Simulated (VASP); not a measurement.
Computed with PBEsol GGA, VASP's PBE PAW potentials (set 64) (plane waves; VASP).

The input files of a VASP run:

**INCAR**
```
! general
SYSTEM = Si(100) slab
PREC   = Normal
ENCUT  = 400
LREAL  = .False.
LASPH  = .True.

! electronic loop
EDIFF  = 1E-6
NELM   = 100
NELMIN = 4
ALGO   = Normal

! smearing
ISMEAR = 1
SIGMA  = 0.1

! functional
GGA    = PS

! output
LWAVE  = .False.
LCHARG = .False.
LORBIT = 11
LVHAR  = .True.

! other
LDIPOL = .True.
IDIPOL = 3
DIPOL  = 0.5 0.5 0.5
```

**POSCAR**
```
Si(100) slab
1
    3.8436492980     0.0000000000     0.0000000000
    0.0000000000     3.8436492980     0.0000000000
    0.0000000000     0.0000000000    25.8845756317
Si
8
Direct
  0.2500000000   0.5000000000   0.3172125818
  0.2500000000   0.0000000000   0.3691843057
  0.7500000000   0.0000000000   0.4216350015
  0.7500000000   0.5000000000   0.4736815782
  0.2500000000   0.5000000000   0.5263184218
  0.2500000000   0.0000000000   0.5783649985
  0.7500000000   0.0000000000   0.6308156943
  0.7500000000   0.5000000000   0.6827874182
```

### KPOINTS
```
Automatic mesh
0
Gamma
7 7 1
0 0 0
```

POTCAR, in this order: Si (PBE.64 set). Program: vasp_std. Read from the step before: WAVECAR.

Output of the run:

### OSZICAR
```
       N       E                     dE             d eps       ncg     rms          rms(c)
DAV:   1    -0.417483865506E+02   -0.41748E+02   -0.10058E-05   839   0.218E-02    0.348E-03
DAV:   2    -0.417483847113E+02    0.18393E-05   -0.81309E-06   702   0.183E-02    0.110E-03
DAV:   3    -0.417483848204E+02   -0.10906E-06   -0.11866E-06   521   0.662E-03    0.730E-04
DAV:   4    -0.417483848444E+02   -0.24041E-07   -0.21446E-07   396   0.292E-03
   1 F= -.41748385E+02 E0= -.41747539E+02  d E =-.253682E-02
```

OUTCAR:
```
------------------------ aborting loop because EDIFF is reached ----------------------------------------
  FORCE on cell =-STRESS in cart. coord.  units (eV):
  Direction    XX          YY          ZZ          XY          YZ          ZX
  --------------------------------------------------------------------------------------
  Total       -3.8615281     -0.3111997     -0.0531884      0.0000000      0.0000000      0.0000000
  in kB      -16.1786107     -1.3038307     -0.2228430      0.0000000      0.0000000      0.0000000
  external PRESSURE =      -5.9017615 kB  Pullay stress =       0.0000000 kB
  volume of cell :      382.41
      direct lattice vectors                 reciprocal lattice vectors
     3.843649298  0.000000000  0.000000000     0.260169418  0.000000000  0.000000000
     0.000000000  3.843649298  0.000000000     0.000000000  0.260169418  0.000000000
     0.000000000  0.000000000 25.884575632     0.000000000  0.000000000  0.038633046
 POSITION                                       TOTAL-FORCE (eV/Angst)
 -----------------------------------------------------------------------------------
      0.96091      1.92182      8.21091        -0.000000     -0.000000      0.000283
      0.96091      0.00000      9.55618         0.000000      0.000000     -0.003344
      2.88274      0.00000     10.91384        -0.000000     -0.000000      0.008715
      2.88274      1.92182     12.26105        -0.000000      0.000000      0.012187
      0.96091      1.92182     13.62353        -0.000000     -0.000000     -0.012187
      0.96091      0.00000     14.97073        -0.000000      0.000000     -0.008715
      2.88274      0.00000     16.32840        -0.000000      0.000000      0.003344
      2.88274      1.92182     17.67366        -0.000000      0.000000     -0.000283
 -----------------------------------------------------------------------------------
    total drift:                                0.000000     -0.000000     -0.000000
  FREE ENERGIE OF THE ION-ELECTRON SYSTEM (eV)
  ---------------------------------------------------
  free  energy   TOTEN  =       -41.7483848444 eV

  energy  without entropy=      -41.7458480229  energy(sigma->0) =      -41.74753924

 total charge

# of ion       s       p       d       tot
------------------------------------------
    1        0.858   0.725   0.000   1.582
    2        0.762   0.926   0.000   1.689
    3        0.763   0.912   0.000   1.675
    4        0.760   0.926   0.000   1.686
    5        0.760   0.926   0.000   1.686
    6        0.763   0.912   0.000   1.675
    7        0.762   0.926   0.000   1.689
    8        0.858   0.725   0.000   1.582
--------------------------------------------------
tot          6.286   6.978   0.000  13.264
```
(Selected blocks of OUTCAR.)

The cell is a thin slab with vacuum, built from Si (diamond): (100) face, unreconstructed. This 1×1 cell can't form the dimers of the real clean surface, which lower its energy, so the small forces don't show that it is the stable structure. The run is not spin-polarised.
